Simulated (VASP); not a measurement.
All values below come from LDA (Ceperley-Alder, Perdew-Zunger), VASP's LDA PAW potentials (set 64) (plane waves; VASP).

A VASP calculation is set up with these files.

INCAR:
```
SIGMA=0.02   ! width (eV)
PREC=Accurate
ISMEAR=-1   ! Fermi-Dirac
LREAL=.FALSE.
EDIFF=1E-6   ! SCF stop (eV)
LASPH=.TRUE.   ! aspherical one-centre terms
LCHARG=.FALSE.
ISIF=2   ! forces and stress, cell fixed
ENCUT=400   ! plane-wave cut-off (eV)
LMAXMIX=4   ! l cut-off of mixed one-centre charges
LWAVE=.FALSE.
ALGO=Normal   ! blocked Davidson
NELM=100
SYSTEM=SrSnO3
```

**POSCAR**
```
SrSnO3
1
    4.0325630000     0.0000000000     0.0000000000
    0.0000000000     4.0325630000     0.0000000000
    0.0000000000     0.0000000000     4.0325630000
Sr Sn O
1 1 3
Direct
  0.5000000000   0.5000000000   0.5000000000
  0.0000000000   0.0000000000   0.0000000000
  0.5000000000   0.0000000000   0.0000000000
  0.0000000000   0.5000000000   0.0000000000
  0.0000000000   0.0000000000   0.5000000000
```

KPOINTS:
```
Regular mesh
0
G
8 8 8
0 0 0
```

POTCAR, in this order: Sr_sv Sn_d O (LDA.64 set). Program: vasp_std.

Problem. What will the output report for the number of irreducible k-points (NKPTS), largest plane-wave count, number of space-group operations, FFT grid (NGX, NGY, NGZ)?

Solution. 
The number of irreducible k-points (NKPTS) is 35 and the largest plane-wave count is 1213. The number of space-group operations comes out as 48 and the FFT grid (NGX, NGY, NGZ) is 28 × 28 × 28.

The structure comes from a computed database's SrSnO3 entry (Pm-3m); how it stands against other phases isn't given here. The database's lattice was scaled by 0.98 for this run, which makes the volume 5.9 % smaller, and the cell was not relaxed at this level.
